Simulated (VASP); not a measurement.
# Au in VASP: single point with PBE

Aim: the single point of Au with PBE.

Everything below comes from runs of VASP 6.6.1. Logs are shortened: lines on timing, memory, paths and dates and some standing lists are left out, and cuts for length are marked.

**1. The cell of the first run**

The cell holds a slab with vacuum, 7 atoms: a = 2.878 Å, b = 2.878 Å, c = 22.099 Å, α = 90.00°, β = 90.00°, γ = 60.00°.

**2. Single point, PBE**

Contents of INCAR:

```
  PREC = Accurate
  ENCUT = 520
  EDIFF = 1E-7
  ISMEAR = -1
  SIGMA = 0.05
  LREAL = False
  LASPH = True
  NELM = 60
  ALGO = Normal
  ISIF = 2
  LWAVE = False
  LCHARG = False
  GGA = PE
  NBANDS = 48
```

Contents of KPOINTS:

```
regular mesh
0
Gamma
  18 18 1
```

Contents of POSCAR:

```
Au
1.0
    2.8779245994      0.0000000000      0.0000000000
    1.4389622997      2.4923558133      0.0000000000
    0.0000000000      0.0000000000     22.0988935736
Au
7
Direct
    0.0000000000      0.0000000000      0.8319862575
    0.6666666667      0.6666666667      0.7179396001
    0.3333333333      0.3333333333      0.6063318210
    0.0000000000      0.0000000000      0.5000000000
    0.6666666667      0.6666666667      0.3936681790
    0.3333333333      0.3333333333      0.2820603999
    0.0000000000      0.0000000000      0.1680137425
```

Potentials or basis: VASP PAW PBE potentials, release 64 (Au).

The run is started by

```bash
> cat potpaw_PBE.64/Au/POTCAR > POTCAR
> mpirun -np 1 vasp_std > vasp.out
```

OUTCAR:

```text
PREC = Accurate
   ENCUT = 520
   EDIFF = 1E-7
   ISMEAR = -1
   LREAL = False
   LASPH = True
   NELM = 60
   ISIF = 2
   GGA = PE

 ion  position               nearest neighbor table
   1  0.000  0.000  0.832-   2 3.02   2 3.02   2 3.02
   2  0.667  0.667  0.718-   3 2.97   3 2.97   3 2.97   1 3.02   1 3.02   1 3.02
   3  0.333  0.333  0.606-   4 2.88   4 2.88   4 2.88   2 2.97   2 2.97   2 2.97
   4  0.000  0.000  0.500-   3 2.88   5 2.88   5 2.88   3 2.88   3 2.88   5 2.88
   5  0.667  0.667  0.394-   4 2.88   4 2.88   4 2.88   6 2.97   6 2.97   6 2.97
   6  0.333  0.333  0.282-   5 2.97   5 2.97   5 2.97   7 3.02   7 3.02   7 3.02
   7  0.000  0.000  0.168-   6 3.02   6 3.02   6 3.02

  LATTYP: Found a hexagonal cell.
 ALAT       =     2.8779245994
 C/A-ratio  =     7.6787604435

  Lattice vectors:

 A1 = (  -1.4389622997,  -2.4923558133,   0.0000000000)
 A2 = (   2.8779245994,   0.0000000000,   0.0000000000)
 A3 = (   0.0000000000,   0.0000000000,  22.0988935736)

Analysis of symmetry for initial positions (statically):
=====================================================================
 Subroutine PRICEL returns:
 Original cell was already a primitive cell.

 Routine SETGRP: Setting up the symmetry group for a
 hexagonal supercell.

 Subroutine GETGRP returns: Found 12 space group operations
 (whereof 12 operations were pure point group operations)
 out of a pool of 24 trial point group operations.

The static configuration has the point symmetry D_3d.

Analysis of symmetry for dynamics (positions and initial velocities):
=====================================================================
 Subroutine PRICEL returns:
 Original cell was already a primitive cell.

 Routine SETGRP: Setting up the symmetry group for a
 hexagonal supercell.

 Subroutine GETGRP returns: Found 12 space group operations
 (whereof 12 operations were pure point group operations)
 out of a pool of 24 trial point group operations.

The dynamic configuration has the point symmetry D_3d.

 Subroutine INISYM returns: Found 12 space group operations
 (whereof 12 operations are pure point group operations),
 and found     1 'primitive' translations

[... 98 lines left out ...]
   ISPIN  =      1    spin polarized calculation?
   LNONCOLLINEAR =      F non collinear calculations
   LSORBIT =      F    spin-orbit coupling
   LASPH  =      T    aspherical Exc in radial PAW
   ENCUT  =  520.0 eV  38.22 Ry    6.18 a.u.   5.35  5.35 41.09*2*pi/ulx,y,z
   NELM   =     60;   NELMIN=  2; NELMDL= -5     # of ELM steps
   EDIFF  = 0.1E-06   stopping-criterion for ELM
   LREAL  =      F    real-space projection
   EDIFFG = 0.1E-05   stopping-criterion for IOM
   NSW    =      0    number of steps for IOM
   IBRION =     -1    ionic relax: 0-MD 1-quasi-New 2-CG
   NFREE  =      0    steps in history (QN), initial steepest desc. (CG)
   ISIF   =      2    stress and relaxation
   ISYM   =      2    0-nonsym 1-usesym 2-fastsym
   POTIM  = 0.5000    time-step for ionic-motion
   TEBEG  =    0.0;   TEEND  =   0.0 temperature during run
   PSTRESS=    0.0 pullay stress
   NELECT =      77.0000    total number of electrons
   NUPDOWN=      -1.0000    fix difference up-down
   EMIN   =  10.00;   EMAX   =-10.00  energy-range for DOS
   EFERMI =   0.00;   METHOD = LEGACY
   ISMEAR =    -1;   SIGMA  =   0.05  broadening in eV -4-tet -1-fermi 0-gaus
   EFERMI_NEDOS =   21; number of points for ismear=-14 and -15
   IALGO  =     38    algorithm
   IMIX   =      4    mixing-type and parameters
     AMIX     =   0.40;   BMIX     =  1.00
     AMIX_MAG =   1.60;   BMIX_MAG =  1.00
  volume/ion in A,a.u.               =      22.64       152.81
  Fermi-wavevector in a.u.,A,eV,Ry     =   1.286921  2.431927 22.533487  1.656165
  Thomas-Fermi vector in A             =   2.418966
   LORBIT       =      0    0 simple, 1 ext, 2 COOP (PROOUT), +10 PAW based schemes
   GGA     = PE    functional components
   LHFCALC =     F    Hartree Fock is set to
   AEXX    =    0.0000 exact exchange contribution
   IVDW    =     0    specifies the selected vdW correction
   LEPSILON=     F    determine dielectric tensor
   LRPA    =     F    only Hartree local field effects (RPA)
 non-spin polarized calculation
  energy-cutoff  :      520.00
  volume of cell :      158.51
 maximum number of plane-waves:      4331
 NGX is ok and might be reduce to    24
   NGX = 11   NGY = 11   NGZ = 83

 number of electron      77.0000011 magnetization

 Free energy of the ion-electron system (eV)
  ---------------------------------------------------
  ext. energy  EPLUGINS =         0.00000000
  ---------------------------------------------------
  free energy    TOTEN  =       -21.87842149 eV

  energy without entropy =      -21.85199820  energy(sigma->0) =      -21.86520985

 E-fermi :   5.7243     XC(G=0): -10.3329

 val. band max:        5.7237229924   @ k =   0.2778   0.0556   0.0000
 cond. band min:       5.7479063087   @ k =   0.1111  -0.0000   0.0000
 fundamental gap:      0.0241833164
 Fermi energy:         5.7243474585

 k-point     1 :       0.0000    0.0000    0.0000
  band No.  band energies     occupation
      1      -3.8273      2.00000
      2      -3.1503      2.00000
      3      -2.5524      2.00000
      4      -1.9425      2.00000
      5      -1.6157      2.00000
      6      -1.2629      2.00000
[... 1213 lines left out ...]
     47      11.4375      0.00000
     48      12.2490      0.00000

 [... further k-points ...]
[... 5 lines left out ...]
  --------------------------------------------------------------------------------------
  -------------------------------------------------------------------------------------
  Total        1.2550914      1.2550914      1.8227783      0.0000000     -0.0000000      0.0000000
  in kB       12.6860368     12.6860368     18.4240218      0.0000000     -0.0000000      0.0000000
  external PRESSURE =      14.5986985 kB  Pullay stress =       0.0000000 kB

 VOLUME and BASIS-vectors are now :
 -----------------------------------------------------------------------------
  energy-cutoff  :      520.00
  volume of cell :      158.51
      direct lattice vectors                 reciprocal lattice vectors
     2.877924599  0.000000000  0.000000000     0.347472620 -0.200613411  0.000000000
     1.438962300  2.492355813  0.000000000     0.000000000  0.401226821  0.000000000
     0.000000000  0.000000000 22.098893574     0.000000000  0.000000000  0.045251134

 POSITION                                       TOTAL-FORCE (eV/Angst)
 -----------------------------------------------------------------------------------
      0.00000      0.00000     18.38598        -0.000000      0.000000     -0.003808
      2.87792      1.66157     15.86567        -0.000000      0.000000     -0.003805
      1.43896      0.83079     13.39926         0.000000     -0.000000      0.430998
      0.00000      0.00000     11.04945        -0.000000     -0.000000      0.000000
      2.87792      1.66157      8.69963        -0.000000      0.000000     -0.430998
      1.43896      0.83079      6.23322         0.000000     -0.000000      0.003805
      0.00000      0.00000      3.71292         0.000000     -0.000000      0.003808
 -----------------------------------------------------------------------------------
    total drift:                                0.000000     -0.000000      0.000000

  FREE ENERGIE OF THE ION-ELECTRON SYSTEM (eV)
  ---------------------------------------------------
  free  energy   TOTEN  =       -21.8784214932 eV

  energy  without entropy=      -21.8519982024  energy(sigma->0) =      -21.86520985
```

It took 7.6 min on 1 thread of Intel Xeon Platinum 8375C at 2.90GHz (Ice Lake), shared host; peak memory 0.4 GiB.

What came out:

```
Free energy   : -21.8784 eV
Largest force : 0.431 eV/Å
```

Forces on the atoms (eV/Å):
```
Au   0.000  0.000 -0.004
Au   0.000  0.000 -0.004
Au   0.000  0.000  0.431
Au   0.000  0.000  0.000
Au   0.000  0.000 -0.431
Au   0.000  0.000  0.004
Au   0.000  0.000  0.004
```

Levels at points of the mesh, in eV from the Fermi level:
```
           k point  band 36  band 37  band 38  band 39  band 40  band 41  band 42  band 43
(0.00, 0.00, 0.00)    -2.25    -2.25    -2.06    -2.06    -1.97    -1.97    -0.72    -0.17
(0.50, 0.00, 0.00)    -0.34     0.46     0.96     1.20     1.20     1.51     1.52     3.32
```

Caveat: spin-orbit coupling is left out, which moves the levels of the heavy elements.
